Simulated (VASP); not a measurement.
# CaMg (P6_3/mmc) in VASP: notebook

Runs on CaMg. Level: r2SCAN. Tasks: single point.

Everything below comes from runs of VASP 6.6.1. Logs are shortened: lines on timing, memory, paths and dates and some standing lists are left out, and cuts for length are marked.

## Step 1: The cell of the first run

It takes space group P6_3/mmc (No. 194, hexagonal). The conventional cell has a = 5.724 Å, b = 5.724 Å, c = 6.596 Å, α = 90.00°, β = 90.00°, γ = 120.00°. Ca (site symmetry -6m2) has 5 Mg at 3.30 Å within 4.3 Å. Within 4.3 Å of Mg (site symmetry -6m2) lie 5 Ca at 3.30 Å.

## Step 2: Single point, r2SCAN

POSCAR reads:

```
CaMg
1.0
    5.7241043319      0.0000000000      0.0000000000
   -2.8620521659      4.9572197653      0.0000000000
    0.0000000000      0.0000000000      6.5955610746
Ca Mg
2 2
Direct
    0.3333333333      0.6666666667     -0.0625049991
    0.6666666667      0.3333333333      0.4374950009
    0.3333333333      0.6666666667      0.4375049991
    0.6666666667      0.3333333333      0.9375049991
```

INCAR.step1 reads:

```
PREC = Accurate ; ENCUT = 520
ISMEAR = 0 ; SIGMA = 0.05
LREAL = F ; LASPH = T
NELM = 60 ; NBANDS = 20
GGA = PE ; ALGO = Normal
EDIFF = 1E-4 ; LWAVE = T
LCHARG = F
```

INCAR.step2 reads:

```
PREC = Accurate ; ENCUT = 520
EDIFF = 1E-6 ; ISMEAR = 0
SIGMA = 0.05 ; LREAL = F
LASPH = T ; NELM = 60
ALGO = Normal ; ISIF = 2
LWAVE = F ; LCHARG = T
METAGGA = R2SCAN ; LMIXTAU = T
LELF = T ; LVHAR = T
NBANDS = 20 ; ISTART = 1
```

KPOINTS reads:

```
Automatic mesh
0
Gamma
  6 6 3
```

Potentials or basis: VASP PAW PBE potentials, release 64 (Ca_sv, Mg).

Command:

```bash
> cat potpaw_PBE.64/Ca_sv/POTCAR potpaw_PBE.64/Mg/POTCAR > POTCAR
> cp INCAR.step1 INCAR
> mpirun -np 1 vasp_std > vasp.out
> cp INCAR.step2 INCAR
> mpirun -np 1 vasp_std > vasp.out
```

OUTCAR:

```text
PREC = Accurate
   ENCUT = 520
   EDIFF = 1E-6
   ISMEAR = 0
   LREAL = F
   LASPH = T
   NELM = 60
   ISIF = 2
   METAGGA = R2SCAN
   ISTART = 1

 ion  position               nearest neighbor table
   1  0.333  0.667  0.937-   3 3.30   3 3.30   4 3.30   4 3.30   4 3.30
   2  0.667  0.333  0.437-   4 3.30   4 3.30   3 3.30   3 3.30   3 3.30
   3  0.333  0.667  0.438-   1 3.30   1 3.30   2 3.30   2 3.30   2 3.30
   4  0.667  0.333  0.938-   2 3.30   2 3.30   1 3.30   1 3.30   1 3.30

  LATTYP: Found a hexagonal cell.
 ALAT       =     5.7241043319
 C/A-ratio  =     1.1522433366

  Lattice vectors:

 A1 = (   5.7241043319,   0.0000000000,   0.0000000000)
 A2 = (  -2.8620521659,   4.9572197653,   0.0000000000)
 A3 = (   0.0000000000,   0.0000000000,   6.5955610746)

Analysis of symmetry for initial positions (statically):
=====================================================================
 Subroutine PRICEL returns:
 Original cell was already a primitive cell.

 Routine SETGRP: Setting up the symmetry group for a
 hexagonal supercell.

 Subroutine GETGRP returns: Found 12 space group operations
 (whereof  6 operations were pure point group operations)
 out of a pool of 24 trial point group operations.

The static configuration has the point symmetry C_3v.
 The point group associated with its full space group is C_6v.

Analysis of symmetry for dynamics (positions and initial velocities):
=====================================================================
 Subroutine PRICEL returns:
 Original cell was already a primitive cell.

 Routine SETGRP: Setting up the symmetry group for a
 hexagonal supercell.

 Subroutine GETGRP returns: Found 12 space group operations
 (whereof  6 operations were pure point group operations)
 out of a pool of 24 trial point group operations.

The dynamic configuration has the point symmetry C_3v.
 The point group associated with its full space group is C_6v.

 Subroutine INISYM returns: Found 12 space group operations
 (whereof  6 operations are pure point group operations),
 and found     1 'primitive' translations

----------------------------------------------------------------------------------------

                                     Primitive cell

[... 79 lines left out ...]
   LSORBIT =      F    spin-orbit coupling
   LASPH  =      T    aspherical Exc in radial PAW
   ENCUT  =  520.0 eV  38.22 Ry    6.18 a.u.  10.64 10.64 12.26*2*pi/ulx,y,z
   NELM   =     60;   NELMIN=  2; NELMDL=  0     # of ELM steps
   EDIFF  = 0.1E-05   stopping-criterion for ELM
   LREAL  =      F    real-space projection
   EDIFFG = 0.1E-04   stopping-criterion for IOM
   NSW    =      0    number of steps for IOM
   IBRION =     -1    ionic relax: 0-MD 1-quasi-New 2-CG
   NFREE  =      0    steps in history (QN), initial steepest desc. (CG)
   ISIF   =      2    stress and relaxation
   ISYM   =      2    0-nonsym 1-usesym 2-fastsym
   POTIM  = 0.5000    time-step for ionic-motion
   TEBEG  =    0.0;   TEEND  =   0.0 temperature during run
   PSTRESS=    0.0 pullay stress
   NELECT =      24.0000    total number of electrons
   NUPDOWN=      -1.0000    fix difference up-down
   EMIN   =  10.00;   EMAX   =-10.00  energy-range for DOS
   EFERMI =   0.00;   METHOD = LEGACY
   ISMEAR =     0;   SIGMA  =   0.05  broadening in eV -4-tet -1-fermi 0-gaus
   EFERMI_NEDOS =   21; number of points for ismear=-14 and -15
   IALGO  =     38    algorithm
   IMIX   =      4    mixing-type and parameters
     AMIX     =   0.40;   BMIX     =  1.00
     AMIX_MAG =   1.60;   BMIX_MAG =  1.00
  volume/ion in A,a.u.               =      46.79       315.74
  Fermi-wavevector in a.u.,A,eV,Ry     =   0.825555  1.560073  9.272932  0.681541
  Thomas-Fermi vector in A             =   1.937434
   LORBIT       =      0    0 simple, 1 ext, 2 COOP (PROOUT), +10 PAW based schemes
   METAGGA = R2SCAN    functional components
   LHFCALC =     F    Hartree Fock is set to
   AEXX    =    0.0000 exact exchange contribution
   IVDW    =     0    specifies the selected vdW correction
   LEPSILON=     F    determine dielectric tensor
   LRPA    =     F    only Hartree local field effects (RPA)
 non-spin polarized calculation
 Gauss-broadening in eV      SIGMA  =   0.05
  energy-cutoff  :      520.00
  volume of cell :      187.15
 maximum number of plane-waves:      5089
 NGX is ok and might be reduce to    48
   NGX = 21   NGY = 21   NGZ = 25

 number of electron      23.9999999 magnetization

 Free energy of the ion-electron system (eV)
  ---------------------------------------------------
  ext. energy  EPLUGINS =         0.00000000
  ---------------------------------------------------
  free energy    TOTEN  =       -20.02197687 eV

  energy without entropy =      -20.01817865  energy(sigma->0) =      -20.02007776

 E-fermi :   0.5862     XC(G=0):  -7.1249

 val. band max:        0.5124683752   @ k =   0.1667   0.1667   0.0000
 cond. band min:       0.5881663772   @ k =   0.3333   0.1667   0.0000
 fundamental gap:      0.0756980020
 Fermi energy:         0.5862447900

 k-point     1 :       0.0000    0.0000    0.0000
  band No.  band energies     occupation
      1     -43.5819      2.00000
      2     -43.5807      2.00000
      3     -23.7022      2.00000
      4     -23.7021      2.00000
      5     -23.6955      2.00000
      6     -23.6955      2.00000
[... 311 lines left out ...]
     19       3.5426      0.00000
     20       3.5426      0.00000

------------------------ aborting loop because EDIFF is reached ----------------------------------------

  FORCE on cell =-STRESS in cart. coord.  units (eV):
  Direction    XX          YY          ZZ          XY          YZ          ZX
  --------------------------------------------------------------------------------------
  -------------------------------------------------------------------------------------
  Total       -0.0003283     -0.0003283      0.0124376     -0.0000000      0.0000000      0.0000000
  in kB       -0.0028107     -0.0028107      0.1064752     -0.0000000      0.0000000      0.0000000
  external PRESSURE =       0.0336180 kB  Pullay stress =       0.0000000 kB

 VOLUME and BASIS-vectors are now :
 -----------------------------------------------------------------------------
  energy-cutoff  :      520.00
  volume of cell :      187.15
      direct lattice vectors                 reciprocal lattice vectors
     5.724104332  0.000000000  0.000000000     0.174699821  0.100862988  0.000000000
    -2.862052166  4.957219765  0.000000000     0.000000000  0.201725977  0.000000000
     0.000000000  0.000000000  6.595561075     0.000000000  0.000000000  0.151617124

 POSITION                                       TOTAL-FORCE (eV/Angst)
 -----------------------------------------------------------------------------------
     -0.00000      3.30481      6.18331        -0.000000      0.000000      0.000223
      2.86205      1.65241      2.88552         0.000000     -0.000000      0.000223
     -0.00000      3.30481      2.88559         0.000000      0.000000     -0.000223
      2.86205      1.65241      6.18337         0.000000      0.000000     -0.000223
 -----------------------------------------------------------------------------------
    total drift:                               -0.000000      0.000000     -0.000001

  FREE ENERGIE OF THE ION-ELECTRON SYSTEM (eV)
  ---------------------------------------------------
  free  energy   TOTEN  =       -20.0219768749 eV

  energy  without entropy=      -20.0181786479  energy(sigma->0) =      -20.02007776
```

It took 6 min on 1 thread of Intel Xeon (Emerald Rapids), shared host; peak memory 0.39 GiB.

Results:

```
Free energy            : -20.0220 eV
Pressure               : 0.0 GPa
Band gap on the k mesh : zero (bands 12 and 13 overlap by 1.14 eV)
```

Caveat: the PAW data sets were made with another functional, which shifts forces and pressure a little.

## Step 3: Single point, r2SCAN

This run uses another cell than the first one, of 47.28 Å³/atom.

POSCAR reads:

```
CaMg
1.0
    5.7354492401      0.0000000000      0.0000000000
   -2.8677246200      4.9670447440      0.0000000000
    0.0000000000      0.0000000000      6.6389494148
Ca Mg
2 2
Direct
    0.3333333333      0.6666666667     -0.0625000000
    0.6666666667      0.3333333333      0.4375000000
    0.3333333333      0.6666666667      0.4375000000
    0.6666666667      0.3333333333      0.9375000000
```

INCAR.step1 reads:

```
SYSTEM = CaMg
  ALGO = Normal
  EDIFF = 1E-4
  ENCUT = 520
  GGA = PE
  ISMEAR = 0
  LASPH = .TRUE.
  LCHARG = .FALSE.
  LREAL = .FALSE.
  LWAVE = .TRUE.
  NBANDS = 20
  NELM = 100
  PREC = Accurate
  SIGMA = 0.05
```

INCAR.step2 reads:

```
SYSTEM = CaMg
  ALGO = Normal
  EDIFF = 1E-6
  ENCUT = 520
  ISIF = 2
  ISMEAR = 0
  ISTART = 1
  LASPH = .TRUE.
  LCHARG = .FALSE.
  LMIXTAU = .TRUE.
  LREAL = .FALSE.
  LWAVE = .FALSE.
  METAGGA = R2SCAN
  NBANDS = 20
  NELM = 100
  PREC = Accurate
  SIGMA = 0.05
```

KPOINTS reads:

```
k-points
0
G
  5 5 4
  0 0 0
```

Potentials or basis: VASP PAW PBE potentials, release 64 (Ca_sv, Mg).

Command:

```bash
> cat potpaw_PBE.64/Ca_sv/POTCAR potpaw_PBE.64/Mg/POTCAR > POTCAR
> cp INCAR.step1 INCAR
> mpirun -np 1 vasp_std > vasp.out
> cp INCAR.step2 INCAR
> mpirun -np 1 vasp_std > vasp.out
```

Run time: 2.2 min. Hardware: 1 thread of Intel Xeon 8481C, shared host; peak memory 0.4 GiB.

Results (log left out):

* Free energy: -20.0382 eV
* Pressure: -0.1 GPa
* Band gap on the k mesh: zero (bands 12 and 13 overlap by 1.04 eV)

Levels at points of the mesh, in eV from the Fermi level:
| k point | band 9 | band 10 | band 11 | band 12 | band 13 | band 14 | band 15 | band 16 |
| --- | --- | --- | --- | --- | --- | --- | --- | --- |
| (0.00, 0.00, 0.00) | -4.49 | -1.78 | -0.68 | 0.54 | 0.54 | 1.09 | 1.09 | 1.83 |
| (0.00, 0.00, 0.50) | -3.55 | -3.55 | 0.64 | 0.64 | 0.64 | 0.64 | 0.83 | 0.83 |

Caveat: the PAW data sets were made with another functional, which shifts forces and pressure a little.

## Step 4: Single point, r2SCAN

POSCAR reads:

```
CaMg
1.0
    5.7164575473      0.0000000000      0.0000000000
   -2.8582287736      4.9505974556      0.0000000000
    0.0000000000      0.0000000000      6.6169659777
Ca Mg
2 2
Direct
    0.3333333333      0.6666666667     -0.0625000000
    0.6666666667      0.3333333333      0.4375000000
    0.3333333333      0.6666666667      0.4375000000
    0.6666666667      0.3333333333      0.9375000000
```

INCAR.step1 reads:

```
SYSTEM = CaMg
PREC = Accurate
ENCUT = 520
ISMEAR = 0
SIGMA = 0.05
LREAL = .False.
LASPH = .True.
NELM = 100
NBANDS = 20
GGA = PE
ALGO = Normal
EDIFF = 1E-4
LWAVE = .True.
LCHARG = .False.
```

INCAR.step2 reads:

```
SYSTEM = CaMg
PREC = Accurate
ENCUT = 520
EDIFF = 1E-6
ISMEAR = 0
SIGMA = 0.05
LREAL = .False.
LASPH = .True.
NELM = 100
ALGO = Normal
ISIF = 2
LWAVE = .False.
LCHARG = .False.
METAGGA = R2SCAN
LMIXTAU = .True.
NBANDS = 20
ISTART = 1
```

KPOINTS reads:

```
regular mesh
0
Gamma
  5 5 4
  0 0 0
```

Command:

```bash
> cat potpaw_PBE.64/Ca_sv/POTCAR potpaw_PBE.64/Mg/POTCAR > POTCAR
> cp INCAR.step1 INCAR
> mpirun -np 1 vasp_std > vasp.out
> cp INCAR.step2 INCAR
> mpirun -np 1 vasp_std > vasp.out
```

It took 4.6 min on 1 thread of Intel Xeon 8481C, shared host; peak memory 0.4 GiB.

Results (log left out):

| Quantity | Value |
| --- | --- |
| Free energy | -20.0386 eV |
| Pressure | 0.0 GPa |
| Band gap on the k mesh | zero (bands 12 and 13 overlap by 1.04 eV) |

Levels at points of the mesh, in eV from the Fermi level:
| k point | band 10 | band 11 | band 12 | band 13 | band 14 | band 15 |
| --- | --- | --- | --- | --- | --- | --- |
| (0.00, 0.00, 0.00) | -1.78 | -0.68 | 0.54 | 0.54 | 1.09 | 1.09 |
| (0.00, 0.00, 0.50) | -3.57 | 0.64 | 0.64 | 0.64 | 0.64 | 0.84 |

Caveat: the PAW data sets were made with another functional, which shifts forces and pressure a little.

## Step 5: The runs side by side

```csv
cell,k mesh,gap on the mesh (eV),pressure (GPa)
"a = 5.724, b = 5.724, c = 6.596 Å, angles 90.0, 90.0, 120.0°, 4 atoms",6 × 6 × 3,none,0.0
"a = 5.735, b = 5.735, c = 6.639 Å, angles 90.0, 90.0, 120.0°, 4 atoms",5 × 5 × 4,none,-0.1
"a = 5.716, b = 5.716, c = 6.617 Å, angles 90.0, 90.0, 120.0°, 4 atoms",5 × 5 × 4,none,0.0
```

Alike in all rows: task single point; level r2SCAN; potentials or basis VASP PAW PBE potentials, release 64 (Ca_sv, Mg); no spin polarisation; cutoff (eV) 520; smearing gaussian 0.05 eV.

Caveats: the PAW data sets were made with another functional, which shifts forces and pressure a little.

Absolute energies hang on the potentials; compare differences alone.

The gap in the log of VASP goes by the Fermi energy; the results here count the filled bands.